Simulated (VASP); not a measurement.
Calculation: PBE GGA, VASP's PBE PAW potentials (set 64) (plane waves; VASP).

VASP ran on this input.

### KPOINTS
```
kpoints
0
Monkhorst-Pack
8 8 8
0 0 0
```

### INCAR
```
ALGO  =  Normal
EDIFF  =  1E-6
ENCUT  =  400
GGA  =  PE
ISIF  =  2
ISMEAR  =  1
LASPH  =  .TRUE.
LCHARG  =  .FALSE.
LMAXMIX  =  4
LREAL  =  .FALSE.
LWAVE  =  .FALSE.
NELM  =  100
PREC  =  Accurate
SIGMA  =  0.1
SYSTEM  =  Sr
```

POSCAR:
```
Sr
4.2473660
  0.0000000000   0.7132568750   0.7009026300
  0.7339393403   0.0000000000   0.7009026300
  0.7339393403   0.7132568750   0.0000000000
Sr
1
direct
  0.0000000000   0.0000000000   0.0000000000
```

POTCAR, in this order: Sr_sv (PBE.64 set). Program: vasp_std.

The run wrote:

OSZICAR:
```
       N       E                     dE             d eps       ncg     rms          rms(c)
DAV:   1     0.319653509017E+02    0.31965E+02   -0.42909E+03  4624   0.780E+02
DAV:   2    -0.298629088614E+00   -0.32264E+02   -0.31962E+02  5096   0.150E+02
DAV:   3    -0.158866599130E+01   -0.12900E+01   -0.12790E+01  6979   0.246E+01
DAV:   4    -0.163164374610E+01   -0.42978E-01   -0.42938E-01  6419   0.405E+00
DAV:   5    -0.163275050110E+01   -0.11068E-02   -0.11064E-02  7623   0.402E-01    0.110E+01
DAV:   6    -0.163349891910E+01   -0.74842E-03   -0.63758E-03  5705   0.107E+00    0.621E+00
DAV:   7    -0.163411868251E+01   -0.61976E-03   -0.11208E-02  5305   0.139E+00    0.285E-01
DAV:   8    -0.163412168397E+01   -0.30015E-05   -0.18687E-03  7148   0.255E-01    0.123E-01
DAV:   9    -0.163414091420E+01   -0.19230E-04   -0.23602E-05  6043   0.536E-02    0.362E-02
DAV:  10    -0.163415722328E+01   -0.16309E-04   -0.10019E-05  5502   0.315E-02    0.389E-02
DAV:  11    -0.163415661377E+01    0.60951E-06   -0.56964E-07  3429   0.798E-03
   1 F= -.16341566E+01 E0= -.16336633E+01  d E =-.147996E-02
```

File OUTCAR:
```
------------------------ aborting loop because EDIFF is reached ----------------------------------------
  FORCE on cell =-STRESS in cart. coord.  units (eV):
  Direction    XX          YY          ZZ          XY          YZ          ZX
  --------------------------------------------------------------------------------------
  Total       -0.1617256     -0.1058804     -0.0922247      0.0000000     -0.0000000      0.0000000
  in kB       -4.6082544     -3.0169864     -2.6278754      0.0000000     -0.0000000      0.0000000
  external PRESSURE =      -3.4177054 kB  Pullay stress =       0.0000000 kB
  volume of cell :       56.23
      direct lattice vectors                 reciprocal lattice vectors
     0.000000000  3.029463000  2.976990000    -0.160394751  0.165045752  0.167954881
     3.117309000  0.000000000  2.976990000     0.160394751 -0.165045752  0.167954881
     3.117309000  3.029463000  0.000000000     0.160394751  0.165045752 -0.167954881
 POSITION                                       TOTAL-FORCE (eV/Angst)
 -----------------------------------------------------------------------------------
      0.00000      0.00000      0.00000         0.000000      0.000000      0.000000
 -----------------------------------------------------------------------------------
    total drift:                               -0.000000     -0.000000     -0.000000
  FREE ENERGIE OF THE ION-ELECTRON SYSTEM (eV)
  ---------------------------------------------------
  free  energy   TOTEN  =        -1.6341566138 eV

  energy  without entropy=       -1.6326766503  energy(sigma->0) =       -1.63366329
```
(Selected blocks of OUTCAR.)

The crystal is Sr in the fcc structure, with the cell strained from cubic to face-centred orthorhombic (Fmmm). The cell was not relaxed at this level. The run is one of a series of settings (KPOINTS 8×8×8 Monkhorst-Pack mesh against the base run), some of them coarse on purpose.
